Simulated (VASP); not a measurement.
Method: revPBE GGA, VASP's PBE PAW potentials (set 64) (plane waves; VASP).

A VASP calculation is set up with these files.

**KPOINTS**
```
Automatic
0
gamma
  13 13 13
0 0 0
```

INCAR:
```
# general
SYSTEM  = TiN
PREC    = Accurate
ENCUT   = 520
LREAL   = .FALSE.
LASPH   = .TRUE.

# electronic loop
EDIFF   = 1E-6
NELM    = 100
ALGO    = Normal
LMAXMIX = 4

# smearing
ISMEAR  = 1
SIGMA   = 0.1

# functional
GGA     = RE

# ions
IBRION  = 2
NSW     = 60
ISIF    = 3
EDIFFG  = -0.01

# output
LWAVE   = .FALSE.
LCHARG  = .FALSE.
```

### POSCAR
```
TiN
1.0
  0.0000000000   2.1200000000   2.1200000000
  2.1200000000   0.0000000000   2.1200000000
  2.1200000000   2.1200000000   0.0000000000
Ti N
1 1
Direct
  0.0000000000   0.0000000000   0.0000000000
  0.5000000000   0.5000000000   0.5000000000
```

POTCAR, in this order: Ti_sv N (PBE.64 set). Program: vasp_std.

The run wrote:

### OSZICAR
```
       N       E                     dE             d eps       ncg     rms          rms(c)
DAV:   1     0.144090718404E+03    0.14409E+03   -0.90889E+03  2016   0.171E+03
DAV:   2    -0.107882636903E+02   -0.15488E+03   -0.14867E+03  2148   0.419E+02
DAV:   3    -0.233287818550E+02   -0.12541E+02   -0.12214E+02  2496   0.116E+02
DAV:   4    -0.239403648360E+02   -0.61158E+00   -0.60955E+00  2744   0.245E+01
DAV:   5    -0.239597766554E+02   -0.19412E-01   -0.19410E-01  2700   0.370E+00    0.183E+01
DAV:   6    -0.191265715730E+02    0.48332E+01   -0.31191E+01  2464   0.710E+01    0.659E+00
DAV:   7    -0.188657441978E+02    0.26083E+00   -0.32534E+00  2344   0.232E+01    0.481E+00
DAV:   8    -0.189193656128E+02   -0.53621E-01   -0.93191E-01  2200   0.142E+01    0.324E+00
DAV:   9    -0.188464241506E+02    0.72941E-01   -0.19127E-01  2188   0.682E+00    0.111E+00
DAV:  10    -0.188420904944E+02    0.43337E-02   -0.62662E-02  2216   0.373E+00    0.443E-01
DAV:  11    -0.188410656026E+02    0.10249E-02   -0.55105E-03  2328   0.994E-01    0.140E-01
DAV:  12    -0.188409685709E+02    0.97032E-04   -0.10479E-03  2644   0.522E-01    0.410E-02
DAV:  13    -0.188409578727E+02    0.10698E-04   -0.16979E-04  2544   0.190E-01    0.147E-02
DAV:  14    -0.188409568554E+02    0.10173E-05   -0.76411E-06  2376   0.382E-02    0.368E-03
DAV:  15    -0.188409566996E+02    0.15583E-06   -0.12287E-06  1612   0.154E-02
   1 F= -.18840957E+02 E0= -.18840722E+02  d E =-.188410E+02
       N       E                     dE             d eps       ncg     rms          rms(c)
DAV:   1    -0.192144166351E+02   -0.37346E+00   -0.97130E+00  2024   0.514E+01    0.592E+00
DAV:   2    -0.188737575841E+02    0.34066E+00   -0.16610E+00  2244   0.199E+01    0.170E+00
DAV:   3    -0.188246905930E+02    0.49067E-01   -0.29307E-01  2480   0.495E+00    0.642E-01
DAV:   4    -0.188258296084E+02   -0.11390E-02   -0.77110E-02  2160   0.321E+00    0.367E-01
DAV:   5    -0.188317650127E+02   -0.59354E-02   -0.10388E-02  3120   0.940E-01    0.241E-01
DAV:   6    -0.188329912924E+02   -0.12263E-02   -0.88066E-04  2340   0.219E-01    0.193E-01
DAV:   7    -0.188354509540E+02   -0.24597E-02   -0.43030E-03  3056   0.441E-01    0.238E-02
DAV:   8    -0.188354958382E+02   -0.44884E-04   -0.37126E-04  2340   0.141E-01    0.226E-02
DAV:   9    -0.188355039385E+02   -0.81003E-05   -0.29629E-05  2900   0.511E-02    0.446E-03
DAV:  10    -0.188355037739E+02    0.16458E-06   -0.29689E-06  2036   0.151E-02
   2 F= -.18835504E+02 E0= -.18835296E+02  d E =0.545293E-02
       N       E                     dE             d eps       ncg     rms          rms(c)
DAV:   1    -0.189699468039E+02   -0.13444E+00   -0.31630E+00  2024   0.284E+01    0.330E+00
DAV:   2    -0.188580662558E+02    0.11188E+00   -0.42137E-01  2160   0.106E+01    0.937E-01
DAV:   3    -0.188445074211E+02    0.13559E-01   -0.78775E-02  2424   0.247E+00    0.340E-01
DAV:   4    -0.188446979362E+02   -0.19052E-03   -0.23776E-02  2160   0.182E+00    0.222E-01
DAV:   5    -0.188463983964E+02   -0.17005E-02   -0.34066E-03  3064   0.601E-01    0.127E-01
DAV:   6    -0.188468690932E+02   -0.47070E-03   -0.60338E-04  2140   0.231E-01    0.143E-01
DAV:   7    -0.188476456984E+02   -0.77661E-03   -0.13467E-03  3184   0.351E-01    0.139E-02
DAV:   8    -0.188476560359E+02   -0.10338E-04   -0.11151E-04  2784   0.782E-02    0.990E-03
DAV:   9    -0.188476561867E+02   -0.15077E-06   -0.32053E-06  2088   0.146E-02
   3 F= -.18847656E+02 E0= -.18847434E+02  d E =-.669949E-02
       N       E                     dE             d eps       ncg     rms          rms(c)
DAV:   1    -0.188478192380E+02   -0.16320E-03   -0.48312E-03  2024   0.113E+00    0.131E-01
DAV:   2    -0.188476506809E+02    0.16856E-03   -0.66773E-04  2088   0.418E-01    0.356E-02
DAV:   3    -0.188476346507E+02    0.16030E-04   -0.12480E-04  2408   0.995E-02    0.123E-02
DAV:   4    -0.188476376914E+02   -0.30407E-05   -0.35915E-05  2168   0.700E-02    0.884E-03
DAV:   5    -0.188476408583E+02   -0.31669E-05   -0.39087E-06  2536   0.199E-02    0.664E-03
DAV:   6    -0.188476419645E+02   -0.11062E-05   -0.55753E-07  1036   0.679E-03    0.623E-03
DAV:   7    -0.188476454642E+02   -0.34996E-05   -0.47468E-06  2220   0.182E-02    0.131E-03
DAV:   8    -0.188476454493E+02    0.14876E-07   -0.43514E-07  1048   0.588E-03
   4 F= -.18847645E+02 E0= -.18847422E+02  d E =-.668875E-02
       N       E                     dE             d eps       ncg     rms          rms(c)
DAV:   1    -0.188476926808E+02   -0.47217E-04   -0.94575E-04  2024   0.497E-01    0.572E-02
DAV:   2    -0.188476604539E+02    0.32227E-04   -0.13291E-04  2184   0.185E-01    0.162E-02
DAV:   3    -0.188476560863E+02    0.43675E-05   -0.24622E-05  2360   0.442E-02    0.596E-03
DAV:   4    -0.188476560801E+02    0.62118E-08   -0.73217E-06  2132   0.316E-02
   5 F= -.18847656E+02 E0= -.18847433E+02  d E =-.669938E-02
       N       E                     dE             d eps       ncg     rms          rms(c)
DAV:   1    -0.188476570236E+02   -0.93722E-06   -0.91854E-06  2024   0.523E-02    0.365E-03
DAV:   2    -0.188476568934E+02    0.13018E-06   -0.94830E-07  1008   0.150E-02
   6 F= -.18847657E+02 E0= -.18847434E+02  d E =-.813253E-06
       N       E                     dE             d eps       ncg     rms          rms(c)
DAV:   1    -0.188476609404E+02   -0.39168E-05   -0.66158E-05  2016   0.138E-01    0.150E-02
DAV:   2    -0.188476586813E+02    0.22590E-05   -0.10824E-05  2320   0.519E-02    0.406E-03
DAV:   3    -0.188476583901E+02    0.29121E-06   -0.19778E-06  1584   0.128E-02
   7 F= -.18847658E+02 E0= -.18847436E+02  d E =-.230999E-05
```

### OUTCAR
```
------------------------ aborting loop because EDIFF is reached ----------------------------------------
  FORCE on cell =-STRESS in cart. coord.  units (eV):
  Direction    XX          YY          ZZ          XY          YZ          ZX
  --------------------------------------------------------------------------------------
  Total        0.0195308      0.0195308      0.0195308      0.0000000      0.0000000      0.0000000
  in kB        1.6096212      1.6096212      1.6096212      0.0000000      0.0000000      0.0000000
  external PRESSURE =       1.6096212 kB  Pullay stress =       0.0000000 kB
  volume of cell :       19.44
      direct lattice vectors                 reciprocal lattice vectors
     0.000000000  2.134155262  2.134155262    -0.234284735  0.234284735  0.234284735
     2.134155262 -0.000000000  2.134155262     0.234284735 -0.234284735  0.234284735
     2.134155262  2.134155262 -0.000000000     0.234284735  0.234284735 -0.234284735
 POSITION                                       TOTAL-FORCE (eV/Angst)
 -----------------------------------------------------------------------------------
      0.00000      0.00000      0.00000         0.000000     -0.000000     -0.000000
      2.13416      2.13416      2.13416        -0.000000      0.000000      0.000000
 -----------------------------------------------------------------------------------
    total drift:                                0.000000     -0.000000     -0.000000
  FREE ENERGIE OF THE ION-ELECTRON SYSTEM (eV)
  ---------------------------------------------------
  free  energy   TOTEN  =       -18.8476583901 eV

  energy  without entropy=      -18.8469900169  energy(sigma->0) =      -18.84743560

 reached required accuracy - stopping structural energy minimisation
```
(Selected blocks of OUTCAR.)

### CONTCAR
```
TiN
   1.00000000000000
     0.0000000000000000    2.1341552618765673    2.1341552618765673
     2.1341552618765673   -0.0000000000000000    2.1341552618765673
     2.1341552618765673    2.1341552618765673   -0.0000000000000000
  Ti              N
     1     1
Direct
     0.0000000000000000    0.0000000000000000    0.0000000000000000
     0.5000000000000000    0.5000000000000000    0.5000000000000000
```

OUTCAR:
```
 val. band max:       11.2363521209   @ k =  -0.1538   0.2308   0.0769

 cond. band min:      11.3470890851   @ k =  -0.3077   0.4615   0.1538


 Fermi energy:        11.3429600844

 k-point     1 :       0.0000    0.0000    0.0000
  band No.  band energies     occupation
      1     -46.7123      2.00000
      2     -22.6551      2.00000
      3     -22.6551      2.00000
      4     -22.6551      2.00000
      5      -5.7627      2.00000
      6       9.2617      2.00000
      7       9.2617      2.00000
      8       9.2617      2.00000
      9      10.7016      2.00000
     10      10.7016      2.00000
     11      10.7016      2.00000
     12      11.8543     -0.00000

 k-point     2 :       0.0769    0.0000    0.0000
  band No.  band energies     occupation
      1     -46.7073      2.00000
      2     -22.6908      2.00000
      3     -22.6581      2.00000
      4     -22.6581      2.00000
      5      -5.6519      2.00000
      6       8.6364      2.00000
      7       8.8035      2.00000
      8       8.8035      2.00000
      9      10.8599      2.00000
     10      10.8599      2.00000
     11      11.0025      2.00002
     12      12.3410     -0.00000

 k-point     3 :       0.1538    0.0000    0.0000
  band No.  band energies     occupation
      1     -46.6934      2.00000
      2     -22.7887      2.00000
      3     -22.6665      2.00000
      4     -22.6665      2.00000
      5      -5.3353      2.00000
      6       7.4331      2.00000
      7       7.9866      2.00000
      8       7.9866      2.00000
      9      11.1863      2.04919
     10      11.1863      2.04919
     11      11.4239      0.01534
     12      13.3655      0.00000

 k-point     4 :       0.2308    0.0000    0.0000
  band No.  band energies     occupation
      1     -46.6738      2.00000
      2     -22.9242      2.00000
      3     -22.6782      2.00000
      4     -22.6782      2.00000
      5      -4.8601      2.00000
      6       6.1261      2.00000
...
```

Energy and stress use the plane-wave basis of the starting cell.

The compound is TiN in the rock salt structure. This run relaxes it. Symmetry was kept, so distortions that lower it aren't found. The electron count is odd and the run is not spin-polarised, which forces a metal.
